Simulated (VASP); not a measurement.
Output of a VASP run:

**OSZICAR**
```
       N       E                     dE             d eps       ncg     rms          rms(c)
DAV:   1    -0.107896078468E+03   -0.10790E+03   -0.11888E-04  1525   0.721E-02    0.257E-02
DAV:   2    -0.107896057160E+03    0.21308E-04   -0.75240E-05  1564   0.595E-02    0.917E-03
DAV:   3    -0.107896058027E+03   -0.86696E-06   -0.18338E-05  1232   0.145E-02    0.827E-03
DAV:   4    -0.107896057676E+03    0.35173E-06   -0.19854E-06   979   0.648E-03
   1 F= -.10789606E+03 E0= -.10789604E+03  d E =-.441350E-04
```

**OUTCAR**
```
------------------------ aborting loop because EDIFF is reached ----------------------------------------
  FORCE on cell =-STRESS in cart. coord.  units (eV):
  Direction    XX          YY          ZZ          XY          YZ          ZX
  --------------------------------------------------------------------------------------
  Total       -4.1699369     -4.1699369     -0.6647396      0.0000000      0.0000000     -0.0000000
  in kB      -18.6427362    -18.6427362     -2.9718830      0.0000000      0.0000000     -0.0000000
  external PRESSURE =     -13.4191184 kB  Pullay stress =       0.0000000 kB
  volume of cell :      358.37
      direct lattice vectors                 reciprocal lattice vectors
     3.468318787  0.000000000  0.000000000     0.288324131  0.000000000  0.000000000
     0.000000000  3.468318787  0.000000000     0.000000000  0.288324131  0.000000000
     0.000000000  0.000000000 29.791501689     0.000000000  0.000000000  0.033566619
 POSITION                                       TOTAL-FORCE (eV/Angst)
 -----------------------------------------------------------------------------------
      0.00000      1.73416      8.83137        -0.000000     -0.000000     -0.012349
      1.73416      0.00000     11.21733         0.000000     -0.000000     -0.013290
      0.00000      1.73416     13.67130         0.000000     -0.000000     -0.000718
      1.73416      0.00000     16.12020         0.000000     -0.000000      0.000718
      0.00000      1.73416     18.57418         0.000000     -0.000000      0.013290
      1.73416      0.00000     20.96013         0.000000     -0.000000      0.012349
      0.00000      1.73416     11.19538        -0.000000     -0.000000      0.004506
      1.73416      0.00000      8.87001         0.000000     -0.000000      0.014286
      0.00000      1.73416     16.11223         0.000000     -0.000000     -0.004696
      1.73416      0.00000     13.67927        -0.000000     -0.000000      0.004696
      0.00000      1.73416     20.92149         0.000000      0.000000     -0.014286
      1.73416      0.00000     18.59612         0.000000     -0.000000     -0.004506
 -----------------------------------------------------------------------------------
    total drift:                                0.000000      0.000000     -0.000000
  FREE ENERGIE OF THE ION-ELECTRON SYSTEM (eV)
  ---------------------------------------------------
  free  energy   TOTEN  =      -107.8960576756 eV

  energy  without entropy=     -107.8960135406  energy(sigma->0) =     -107.89603561

 total charge

# of ion       s       p       d       f       tot
--------------------------------------------------
    1        2.188   6.430   1.021   0.080   9.719
    2        2.195   6.548   1.079   0.097   9.920
    3        2.192   6.523   1.046   0.091   9.852
    4        2.192   6.523   1.046   0.091   9.852
    5        2.195   6.548   1.079   0.097   9.920
    6        2.188   6.430   1.021   0.080   9.719
    7        1.249   2.402   0.000   0.000   3.651
    8        1.254   2.362   0.000   0.000   3.616
    9        1.250   2.395   0.000   0.000   3.645
   10        1.250   2.395   0.000   0.000   3.645
   11        1.254   2.362   0.000   0.000   3.616
   12        1.249   2.402   0.000   0.000   3.651
--------------------------------------------------
tot         20.656  53.321   6.292   0.536  80.804
```
(Selected blocks of OUTCAR.)

### POSCAR
```
YN(100) slab
1
    3.4683187868     0.0000000000     0.0000000000
    0.0000000000     3.4683187868     0.0000000000
    0.0000000000     0.0000000000    29.7915016890
Y N
6 6
Direct
  0.0000000000   0.5000000000   0.2964392084
  0.5000000000   0.0000000000   0.3765277064
  0.0000000000   0.5000000000   0.4588992597
  0.5000000000   0.0000000000   0.5411007403
  0.0000000000   0.5000000000   0.6234722936
  0.5000000000   0.0000000000   0.7035607916
  0.0000000000   0.5000000000   0.3757909710
  0.5000000000   0.0000000000   0.2977363880
  0.0000000000   0.5000000000   0.5408330753
  0.5000000000   0.0000000000   0.4591669247
  0.0000000000   0.5000000000   0.7022636120
  0.5000000000   0.0000000000   0.6242090290
```

### Question
Reconstruct the remaining input files.

### Answer
Several could match; the one computed here: the input of the run itself, PBE GGA, plane waves, VASP's PBE PAW potentials (set 64).

**INCAR**
```
ALGO = Normal
DIPOL = 0.5 0.5 0.5
EDIFF = 1E-6
ENCUT = 450
GGA = PE
IDIPOL = 3
ISMEAR = 0
LASPH = .True.
LCHARG = .False.
LDIPOL = .True.
LMAXMIX = 4
LORBIT = 11
LREAL = .False.
LVHAR = .True.
LWAVE = .False.
NELM = 100
NELMIN = 4
PREC = Normal
SIGMA = 0.05
SYSTEM = YN(100) slab
```

### KPOINTS
```
Automatic mesh
0
Gamma
6 6 1
0 0 0
```

POTCAR, in this order: Y_sv N (PBE.64 set). Program: vasp_std. Read from the step before: WAVECAR.

At this cut-off the stress carries a Pulay error, which pulls relaxed volumes low.

The cell is a thin slab with vacuum, built from YN (rock salt): (100) face.
